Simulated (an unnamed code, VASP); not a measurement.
# Cross-check of GePt between VASP and the unnamed code

Aim: how closely do two programs agree when they are given the same cell, functional and k mesh? The cell is generated by rule, not measured, and may not be a known phase. The cell is taken from a series of runs on this material, whose earlier steps may have relaxed, scaled, displaced or heated it; both programs get it as it stands.

Method: plane waves, with VASP 6.6.1 beside it; PBE, in the unnamed code.

## 1. Starting point

Symmetry: P6_3mc, No. 186, hexagonal system. The conventional cell has a = 4.029 Å, b = 4.029 Å, c = 6.580 Å, α = 90.00°, β = 90.00°, γ = 120.00°. Nearest to Pt lie 4 Ge at 2.47 Å. Ge has 4 Pt at 2.47 Å nearest. Farther neighbours are not listed.

## 2. The unnamed code: single point, PBE, pair 1

The unnamed code runs on its default PAW (the set named soft_2) files.

With cell and atoms fixed, the geometry can't cause a difference; cores, projectors, grids and the points listed under the comparison can.

input.yaml reads:

```yaml
crystal:
  lattice:
    - [4.02941, 0.0, 0.0]
    - [-2.01471, 3.48957, 0.0]
    - [0.0, 0.0, 6.58003]
  atoms:
    - { symbol: Pt, position: [0.333333, 0.666667, 0.0] }
    - { symbol: Pt, position: [0.666667, 0.333333, 0.5] }
    - { symbol: Ge, position: [0.333333, 0.666667, 0.375] }
    - { symbol: Ge, position: [0.666667, 0.333333, 0.875] }
kpoints:
  mp_grid: { grid: [6, 6, 4] }
hamiltonian:
  xc: pbe
scf:
  occupations: { method: gaussian, width: 0.1 }
output:
  forces: true
  stress: true
  eigenvalues: true
```

Started as:

```bash
$ dft run input.yaml --threads 4 --pin off --max-ram 7168MiB --backend cpu --events-out ev --progress --plain --runs-dir out
```

Numbers of over 12 decimals in the logs are rounded to 6 here.

What it wrote:

```text
Warning: the atoms were moved onto the symmetric positions of the space group found under crystal.symmetry.tolerance 1.0e-5 (fractional; no operation is sought that the atoms, as they stand in a round, miss by more than twice it, and no atom is moved by as much as it), and the run uses the moved positions. Before a round's move an operation carried an atom to 4.03e-6 Å from where it should land, the largest such dist [...]
Engine: dft, aarch64-unknown-linux-gnu
Pseudopotentials: kind: paw
Pseudopotential: Pt, paw, valence charge 18, recommended cutoff 420 eV (normal), Pt.paw
Pseudopotential: Ge, paw, valence charge 14, recommended cutoff 420 eV (normal), Ge.paw
Functional definition: PBE
  parameter kappa = 0.804
  parameter beta = 0.066725
  exchange = pbe_x(kappa = kappa, mu = beta*pi^2/3)
  correlation = pbe_c(beta = beta)
Crystal: 4 atoms, lattice volume = 92.521 Å³
Basis set: ecut = 420 eV, 1797 PW (Γ), exchange–correlation on 54×54×90 points (8 copies of the dense FFT grid, shifted against one another)
Bands: 39, of which v1, the nominal top of the filled ones, is band 32 counted from 1 (31 counted from 0)
Symmetry: 12 space group operations
Space group: P63mc (ITA 186), of the structure as read, at distance tolerance 4.5e-5 Å
k-points: 21 of 144 (time reversal used)
Non-local potential: Pt, projectors of the file, l = 0: 3, l = 1: 2, l = 2: 2, l = 3: 1
Non-local potential: Ge, projectors of the file, l = 0: 2, l = 1: 2, l = 2: 3, l = 3: 1
PAW form: soft (Blöchl's): semilocal exchange-correlation on the pseudo side does not see the compensation charge
PAW one-centre angular grid: Pt, 590 points (default); XC on 64 Gauss nodes
PAW one-centre angular grid: Ge, 590 points (default); XC on 64 Gauss nodes
Initial density: superposition of atomic densities (neutral atoms: chi_scale 0, normalization atom), corrected by the library's trained network
Initial wavefunctions: pseudopotential atomic-orbital guess
Functional: x = pbe(κ = 0.804, μ = 0.219515), c = pbe(β = 0.066725)
SCF iter   1: F=—  HF=-33636.736882 eV  |F-HF|=—  |Δ(HF+E_count)|=         —  Δρ=2.05e-3  dr2=1.39e-3  ethr=1.77e-3  ⟨swp⟩=6.0  Hψ=2936  notcnv=0
preconditioner: auto → LDOS  [insulator: Δε(μ)=0.112 eV  Ē_g=16.525 eV  σ=0.100 eV  W_gap=0.56  n_scr=22 (ndim 8)  ℏωp=26.7 eV  f_vac=0.061  D(μ)=1.46/eV (n_scr^D=2)  ε∞_Penn≈3.6  β→1.0]
SCF iter   2: F=—  HF=-33636.739832 eV  |F-HF|=—  |Δ(HF+E_count)|=   2.95e-3  Δρ=6.20e-4  dr2=3.53e-4  ethr=2.18e-6  ⟨swp⟩=2.7  Hψ=1733  notcnv=0
SCF iter   3: F=—  HF=-33636.739766 eV  |F-HF|=—  |Δ(HF+E_count)|=   6.66e-5  Δρ=2.49e-4  dr2=7.52e-5  ethr=5.51e-7  ⟨swp⟩=2.0  Hψ=1404  notcnv=0
automatic band count: iteration 3 solves 38 bands in place of 39: the levels show a gap, and the empty bands left out lie too high to hold charge; the band table lists the bands solved (type scf.n_extra_bands for more)
SCF iter   4: F=—  HF=-33636.739695 eV  |F-HF|=—  |Δ(HF+E_count)|=   7.05e-5  Δρ=4.78e-5  dr2=2.11e-6  ethr=1.17e-7  ⟨swp⟩=2.0  Hψ=1043  notcnv=0
SCF iter   5: F=—  HF=-33636.739695 eV  |F-HF|=—  |Δ(HF+E_count)|=   5.44e-8  Δρ=1.24e-5  dr2=1.08e-7  ethr=3.30e-9  ⟨swp⟩=2.6  Hψ=1385  notcnv=0
SCF iter   6: F=-33636.739695 eV  HF=-33636.739695 eV  |F-HF|=1.12e-8  |Δ(HF+E_count)|=   5.39e-8  Δρ=2.97e-6  dr2=6.25e-9  ethr=1.56e-10  ⟨swp⟩=5.5  Hψ=2677  notcnv=0
SCF 1 converged in 6 iterations: F = -33636.739695 eV  dr2 = 6.25e-9
  greatest PAW one-centre occupation: 1.000 electrons in one spin orbital (limit 2), on the Pt atom at site 1 (counted from 0), in its partial waves of l = 0
SCF converged after 6 iterations
Free energy (F): -33636.739695 eV
Harris-Foulkes:  -33636.739695 eV  (|F-HF|=1.12e-8)
Internal energy: -33636.732307 eV  (E = F + TS)
E sigma→0 (E₀):  -33636.736001 eV
Entropy (-TS):   -0.007388 eV (-1.847 meV/atom)
Fermi energy:    10.736479 eV
--- Per-component energies (eV) ---
  E_band       = -939.451683
  E_kinetic    = 1496.633026
  E_local      = -9689.444536  (includes V_loc(G=0)·N_el)
  E_nonlocal   = 1235.992137
  E_hartree    = 3976.350014
  E_xc         = -672.578050
  E_vxc        = -731.709147  (∫ρ·V_xc dr)
  E_paw        = -22947.889749  (= ΣΔE_a)
  E_vpaw       = -1203.626121  (= ΣTr[D̂ρ^β])
  E_aug_tail   = 0.001010  (compensation charges beyond the density's cutoff)
  E_ewald      = -7035.796159
  E_smearing   = -0.007388  (= −TS)
  E_closure    = 0.000000  (closes the sum)
  Σ components = -33636.739695   (vs F -33636.739695, Δ=0.00e0)
--- Forces (eV/Å), atoms counted from 1 ---
  atom   1  Pt     0.00000000    -0.00000000    -0.00450916
  atom   2  Pt    -0.00000000     0.00000000    -0.00450916
  atom   3  Ge     0.00000000    -0.00000000     0.00452248
  atom   4  Ge     0.00000000     0.00000000     0.00452248
  max |Σ_I F_I| component: 2.66e-5 eV/Å
--- Stress (GPa, compression-positive) ---
       -3.332987       0.000000       0.000000
        0.000000      -3.332987      -0.000000
        0.000000       0.000000      -2.575538
  P = ⅓ Tr σ = -3.0805 GPa (-30.805 kbar)
--- Band table (eV; the first three rows and the last of 21) ---
  k-point 0: bands = [... 28 lower, 8.1479, 8.1479, 8.5197, 13.8267, 13.8267, 14.9847, 15.6523, 15.7073, ... 2 higher]
  k-point 1: bands = [... 28 lower, 8.1133, 8.1133, 9.5493, 13.7310, 14.0671, 14.0671, 15.6554, 15.6700, ... 2 higher]
  k-point 2: bands = [... 28 lower, 7.9925, 7.9925, 11.6120, 11.6120, 14.7474, 14.7474, 14.7474, 14.7474, ... 2 higher]
  k-point 20: bands = [... 28 lower, 8.4017, 8.4017, 9.2575, 9.2575, 10.3336, 10.3336, 12.8381, 12.8381, ... 2 higher]
```

It took 2.1 s on 4 threads of Arm Neoverse V1, shared host; peak memory 0.37 GiB.

The run ends at a pressure of -3.08 GPa, with forces up to 0.0045 eV/Å.

## 3. VASP: single point, PBE, pair 1

The same cell, functional, mesh and smearing now go to VASP, with its own data sets.

Lines of VASP's logs that name or quote its potential files are left out.

INCAR reads:

```
SYSTEM = GePt
PREC = Accurate
ENCUT = 500
EDIFF = 1E-06
NELM = 120
ISMEAR = 0
SIGMA = 0.1
LREAL = .FALSE.
ALGO = Normal
GGA = PE
NBANDS = 30
LASPH = .TRUE.
LORBIT = 11
LWAVE = .FALSE.
LCHARG = .FALSE.
ISIF = 2
GGA_COMPAT = .FALSE.
KPAR = 2
```

POSCAR reads:

```
GePt
1.0
    4.0294100000      0.0000000000      0.0000000000
   -2.0147100000      3.4895700000      0.0000000000
    0.0000000000      0.0000000000      6.5800300000
Pt Ge
2 2
Direct
    0.3333343333      0.6666676667      1.0000000000
    0.6666676667      0.3333343333      0.5000000000
    0.3333343333      0.6666676667      0.3750000000
    0.6666676667      0.3333343333      0.8750000000
```

KPOINTS reads:

```
Automatic mesh
0
Gamma
6 6 4
0 0 0
```

Potentials, in the order of the species: Pt and Ge_d (PBE family, release 64).

Started as:

```bash
$ mpirun -np 2 vasp_std
```

What it wrote:

```text
[banner, memory and clock lines left out]
running    2 mpi-ranks, on    1 nodes
 distrk:  each k-point on    1 cores,    2 groups
 distr:  one band on    1 cores,    1 groups

 POSCAR found type information on POSCAR PtGe
 POSCAR found :  2 types and       4 ions
 LDA part: xc-table for (Slater+PW92), standard interpolation
 POSCAR, INCAR and KPOINTS ok, starting setup
 FFT: planning ... GRIDC
 FFT: planning ... GRID_SOFT
 FFT: planning ... GRID
 WAVECAR not read
 entering main loop
       N       E                     dE             d eps       ncg     rms          rms(c)
DAV:   1     0.461491943939E+03    0.46149E+03   -0.22686E+04  1580   0.351E+03
DAV:   2     0.477879168196E+02   -0.41370E+03   -0.39646E+03  1276   0.873E+02
DAV:   3    -0.190543752941E+02   -0.66842E+02   -0.63746E+02  1470   0.180E+02
DAV:   4    -0.224747472010E+02   -0.34204E+01   -0.34136E+01  1430   0.488E+01
DAV:   5    -0.225593634413E+02   -0.84616E-01   -0.84597E-01  1446   0.779E+00    0.934E+00
DAV:   6    -0.220705817056E+02    0.48878E+00   -0.29105E+00  1476   0.101E+01    0.397E+00
DAV:   7    -0.219883314334E+02    0.82250E-01   -0.32267E-01  1518   0.506E+00    0.246E+00
DAV:   8    -0.219665125848E+02    0.21819E-01   -0.46075E-02  1588   0.181E+00    0.287E-01
DAV:   9    -0.219655840101E+02    0.92857E-03   -0.51678E-03  1780   0.862E-01    0.144E-01
DAV:  10    -0.219656873073E+02   -0.10330E-03   -0.70495E-04  1606   0.343E-01    0.349E-02
DAV:  11    -0.219657005449E+02   -0.13238E-04   -0.57196E-05  1500   0.545E-02    0.791E-03
DAV:  12    -0.219657047819E+02   -0.42370E-05   -0.81711E-06  1456   0.351E-02    0.434E-03
DAV:  13    -0.219657049092E+02   -0.12735E-06   -0.11190E-06   982   0.105E-02
   1 F= -.21965705E+02 E0= -.21962034E+02  d E =-.734260E-02
```

Hardware: 2 MPI ranks of AMD EPYC 7R43 (Zen 3), shared host.

Parts of OUTCAR (step 3):

```text
ion  position               nearest neighbor table
   1  0.333  0.667  0.000-   4 2.47   4 2.47   4 2.47   3 2.47
   2  0.667  0.333  0.500-   3 2.47   3 2.47   3 2.47   4 2.47
   3  0.333  0.667  0.375-   2 2.47   2 2.47   2 2.47   1 2.47
   4  0.667  0.333  0.875-   1 2.47   1 2.47   1 2.47   2 2.47

  LATTYP: Found a hexagonal cell.
 ALAT       =     4.0294100000
 C/A-ratio  =     1.6330008612

 Subroutine GETGRP returns: Found 12 space group operations
 (whereof  6 operations were pure point group operations)

The static configuration has the point symmetry C_3v.
 The point group associated with its full space group is C_6v.

 Found     21 irreducible k-points:

   k-points           NKPTS =     21   k-points in BZ     NKDIM =     21   number of bands    NBANDS=     30

   dimension x,y,z NGX =    30 NGY =   30 NGZ =   48
   dimension x,y,z NGXF=    60 NGYF=   60 NGZF=   96

   ENCUT  =  500.0 eV  36.75 Ry    6.06 a.u.   7.35  7.35 12.00*2*pi/ulx,y,z

   NELECT =      48.0000    total number of electrons

 k-points in reciprocal lattice and weights: Automatic mesh
   0.00000000  0.00000000  0.00000000       0.007
   0.16666667  0.00000000  0.00000000       0.042
   0.33333333  0.00000000  0.00000000       0.042
   0.50000000  0.00000000  0.00000000       0.021
   0.16666667  0.16666667  0.00000000       0.042
   0.33333333  0.16666667  0.00000000       0.083
   0.33333333  0.33333333  0.00000000       0.014
   0.00000000  0.00000000  0.25000000       0.014
   0.16666667  0.00000000  0.25000000       0.083
[...]
0.33333333  0.16666667  0.50000000       0.083
   0.33333333  0.33333333  0.50000000       0.014

 average (electrostatic) potential at core
       1 -68.9735       2 -68.9734       3 -74.2360       4 -74.2359

 E-fermi :   5.0216

 k-point     1 :       0.0000    0.0000    0.0000
  band No.  band energies     occupation
    ...
     19       2.0443      2.00000
     20       2.0443      2.00000
     21       2.4408      2.00000
     22       2.4408      2.00000
     23       2.8086      2.00000
     24       8.1107      0.00000
     25       8.1107      0.00000
     26       9.2727      0.00000
     27       9.9386      0.00000
     28       9.9891      0.00000
    ...

 k-point     2 :       0.1667    0.0000    0.0000
  band No.  band energies     occupation
    ...
     19       1.9163      2.00000
     20       2.0350      2.00000
     21       2.3960      2.00000
     22       2.4705      2.00000
     23       3.0327      2.00000
     24       6.2708      0.00000
     25       7.3059      0.00000
     26       8.1130      0.00000
     27       9.3341      0.00000
     28       9.8269      0.00000
    ...

 k-point     3 :       0.3333    0.0000    0.0000
  band No.  band energies     occupation
    ...
     20       2.1908      2.00000
     21       2.2150      2.00000
     22       2.5230      2.00000
     23       3.6908      2.00000
     24       4.0914      2.00000
     25       5.5539      0.00000
     26       5.9961      0.00000
     27       7.7515      0.00000
     28       8.6108      0.00000
     29      10.6401      0.00000
    ...

  Total       -1.8989273     -1.8989257     -1.4612885      0.0000027     -0.0000000      0.0000000
  in kB      -32.8834720    -32.8834452    -25.3049400      0.0000471     -0.0000000      0.0000000
  external PRESSURE =     -30.3572858 kB  Pullay stress =       0.0000000 kB

  energy-cutoff  :      500.00
  volume of cell :       92.52
      direct lattice vectors                 reciprocal lattice vectors
     4.029410000  0.000000000  0.000000000     0.248175291  0.143284485  0.000000000
    -2.014710000  3.489570000  0.000000000     0.000000000  0.286568259  0.000000000
     0.000000000  0.000000000  6.580030000     0.000000000  0.000000000  0.151974991

 POSITION                                       TOTAL-FORCE (eV/Angst)
 -----------------------------------------------------------------------------------
     -0.00000      2.32638      0.00000        -0.000000      0.000000     -0.004600
      2.01471      1.16319      3.29001         0.000000     -0.000000     -0.004600
     -0.00000      2.32638      2.46751         0.000000      0.000000      0.004600
      2.01471      1.16319      5.75753        -0.000000      0.000000      0.004600
 -----------------------------------------------------------------------------------
    total drift:                               -0.001660     -0.002874     -0.000231

  FREE ENERGIE OF THE ION-ELECTRON SYSTEM (eV)
  ---------------------------------------------------
  free  energy   TOTEN  =       -21.9657049092 eV

  energy  without entropy=      -21.9583623043  energy(sigma->0) =      -21.96203361

 total charge
# of ion       s       p       d       tot
------------------------------------------
    1        0.771   0.382   8.180   9.333
    2        0.771   0.382   8.180   9.333
    3        1.169   1.066  10.081  12.315
    4        1.169   1.066  10.081  12.315
--------------------------------------------------
tot          3.880   2.897  36.521  43.297

[... 3 further parts left out ...]
```

The run ends at a pressure of -3.04 GPa, with forces up to 0.0046 eV/Å.

## 4. Comparison

Known differences besides the potentials themselves: the data sets hold 64 valence electrons in the unnamed code (on its default PAW (the set named soft_2) files) and 48 in VASP; the cutoff is 420 eV in the unnamed code and 500 eV in VASP. Total energies have different zeros and are not compared.

Both answers:

```csv
quantity,unnamed code,VASP,difference
pressure (GPa),-3.08,-3.04,-0.04
```

## 5. VASP: single point, PBE, pair 2

A single point takes one fixed geometry, so differences don't come from the geometry; what else differs is listed under the comparison. This pair takes another cell of the material, with 8 atoms against 4 for the pair before.

Changes to INCAR since step 3:

```diff
@@ -5,4 +5,4 @@
 NELM = 120
-ISMEAR = 0
-SIGMA = 0.1
+ISMEAR = 1
+SIGMA = 0.2
 LREAL = .FALSE.
@@ -10,3 +10,3 @@
 GGA = PE
-NBANDS = 30
+NBANDS = 59
 LASPH = .TRUE.
```

POSCAR reads:

```
GePt
1.0
   -3.9283139825     -0.0000028143      0.0000000000
    0.0000000000      0.0000000000     -6.6808018020
    0.0000048745     -6.8040394059      0.0000000000
Pt Ge
4 4
Direct
    0.5000000001      0.9962054148      0.1666666667
    0.0000000001      0.9962054148      0.6666666667
    0.0000000001      0.4962054148      0.3333333333
    0.5000000001      0.4962054148      0.8333333333
    0.5000000001      0.6287945852      0.1666666667
    0.0000000001      0.6287945852      0.6666666667
    0.0000000001      0.1287945852      0.3333333333
    0.5000000001      0.1287945852      0.8333333333
```

KPOINTS reads:

```
Automatic mesh
0
Gamma
10 6 6
0 0 0
```

Started as:

```bash
$ mpirun -np 2 vasp_std
```

What it wrote:

```text
[banner, memory and clock lines left out]
running    2 mpi-ranks, on    1 nodes
[...]
LDA part: xc-table for (Slater+PW92), standard interpolation
 POSCAR, INCAR and KPOINTS ok, starting setup
[...]
entering main loop
       N       E                     dE             d eps       ncg     rms          rms(c)
DAV:   1     0.120585085944E+04    0.12059E+04   -0.41465E+04 15222   0.363E+03
DAV:   2     0.182387980127E+03   -0.10235E+04   -0.97647E+03 11360   0.106E+03
DAV:   3    -0.277112513009E+02   -0.21010E+03   -0.19435E+03 12469   0.230E+02
DAV:   4    -0.447262289767E+02   -0.17015E+02   -0.16635E+02 12763   0.774E+01
[...]
DAV:  11    -0.440171592592E+02   -0.23114E-04   -0.16504E-04 13721   0.743E-02    0.132E-02
DAV:  12    -0.440171676443E+02   -0.83851E-05   -0.20123E-05 13332   0.431E-02    0.694E-03
DAV:  13    -0.440171674197E+02    0.22468E-06   -0.12866E-06  7774   0.698E-03
   1 F= -.44017167E+02 E0= -.44017334E+02  d E =0.499147E-03
```

OUTCAR, selected parts (step 5):

```text
  Total        0.1860063     -0.2289161      0.1791597      0.0000003     -0.0000000      0.0000000
  in kB        1.6689246     -2.0539282      1.6074942      0.0000027     -0.0000000      0.0000000
  external PRESSURE =       0.4074969 kB  Pullay stress =       0.0000000 kB

 POSITION                                       TOTAL-FORCE (eV/Angst)
 -----------------------------------------------------------------------------------
     -1.96416     -1.13401     -6.65545         0.000000     -0.012999      0.012719
      0.00000     -4.53603     -6.65545         0.000000     -0.012999      0.012719
      0.00000     -2.26801     -3.31505        -0.000000      0.012999      0.012719
     -1.96415     -5.67003     -3.31505        -0.000000      0.012999      0.012719
     -1.96416     -1.13401     -4.20085         0.000000     -0.007111     -0.012719
      0.00000     -4.53603     -4.20085         0.000000     -0.007111     -0.012719
      0.00000     -2.26801     -0.86045        -0.000000      0.007111     -0.012719
     -1.96415     -5.67003     -0.86045        -0.000000      0.007111     -0.012719
 -----------------------------------------------------------------------------------
    total drift:                                0.000001      0.000025      0.003207

  FREE ENERGIE OF THE ION-ELECTRON SYSTEM (eV)
  ---------------------------------------------------
  free  energy   TOTEN  =       -44.0171674197 eV

  energy  without entropy=      -44.0176665663  energy(sigma->0) =      -44.01733380

[... 3 further parts left out ...]
[key lines of the parts left out:]
E-fermi :   5.4692
```

The run ends at a pressure of 0.04 GPa, with forces up to 0.018 eV/Å.

## 6. The unnamed code: single point, PBE, pair 2

The same cell, functional, mesh and smearing now go to the unnamed code, which takes its cutoff from its data sets.

The cell is taken from a series of runs on this material, whose earlier steps may have relaxed, scaled, displaced or heated it; both programs get it as it stands.

input.yaml reads:

```yaml
crystal:
  lattice:
    - [-3.9283139825, -2.8143e-06, 0.0]
    - [0.0, 0.0, -6.680801802]
    - [4.8745e-06, -6.8040394059, 0.0]
  atoms:
    - { symbol: Pt, position: [0.5, 0.9962054148, 0.1666666667] }
    - { symbol: Pt, position: [0.0, 0.9962054148, 0.6666666667] }
    - { symbol: Pt, position: [0.0, 0.4962054148, 0.3333333333] }
    - { symbol: Pt, position: [0.5, 0.4962054148, 0.8333333333] }
    - { symbol: Ge, position: [0.5, 0.6287945852, 0.1666666667] }
    - { symbol: Ge, position: [0.0, 0.6287945852, 0.6666666667] }
    - { symbol: Ge, position: [0.0, 0.1287945852, 0.3333333333] }
    - { symbol: Ge, position: [0.5, 0.1287945852, 0.8333333333] }
kpoints:
  mp_grid: { grid: [10, 6, 6] }
hamiltonian:
  xc: pbe
scf:
  occupations: { method: methfessel_paxton, width: 0.2 }
output:
  forces: true
  stress: true
  eigenvalues: true
```

Started as:

```bash
$ dft run input.yaml --threads 4 --pin off --max-ram 7168MiB --backend cpu --events-out ev --progress --plain --runs-dir out
```

What it wrote:

```text
[...]
Crystal: 8 atoms, lattice volume = 178.567 Å³
Basis set: ecut = 420 eV, 3505 PW (Γ), exchange–correlation on 54×90×96 points (8 copies of the dense FFT grid, shifted against one another)
Bands: 77, of which v1, the nominal top of the filled ones, is band 64 counted from 1 (63 counted from 0)
Symmetry: 8 space group operations
[...]
k-points: 96 of 360 (time reversal used)
[...]
k-point 0: bands = [... 60 lower, 8.8935, 9.6150, 9.7127, 10.4510, 11.8005, 13.0351, 14.5723, 14.6504, ... 9 higher]
  k-point 1: bands = [... 60 lower, 8.9468, 9.5863, 10.2095, 10.7540, 11.9880, 13.3256, 14.0019, 14.4089, ... 9 higher]
  k-point 2: bands = [... 60 lower, 9.1252, 9.8158, 10.4141, 12.0339, 12.4771, 12.7831, 13.8274, 14.0274, ... 9 higher]
  k-point 95: bands = [... 60 lower, 9.0322, 9.0322, 9.0322, 9.0322, 12.7745, 12.7745, 12.7745, 12.7745, ... 9 higher]
[key lines of the parts left out:]
SCF converged after 6 iterations
Free energy (F): -67273.568811 eV
Fermi energy:    11.386922 eV
P = ⅓ Tr σ = 0.0182 GPa (0.182 kbar)
```

Run time: 34 s. Hardware: 4 threads of Arm Neoverse V1, shared host; peak memory 1.1 GiB.

The run ends at a pressure of 0.02 GPa, with forces up to 0.017 eV/Å.

[end of part 1 of 2]

[Lines on the potential files, build, host, timing and source positions are cut from VASP's logs without a mark.]

[Logs are printed without paths, hosts, clocks, repeated set-up lines and the standing remarks that a program may print on its own settings, such as how far it seeks lower states.]

[Hosts, paths, dates, database ids (printed as entryN), source tags and the programs' standing remarks are cut or masked in the printed files.]

[VASP runs that did not converge can be left out without a line of their own.]
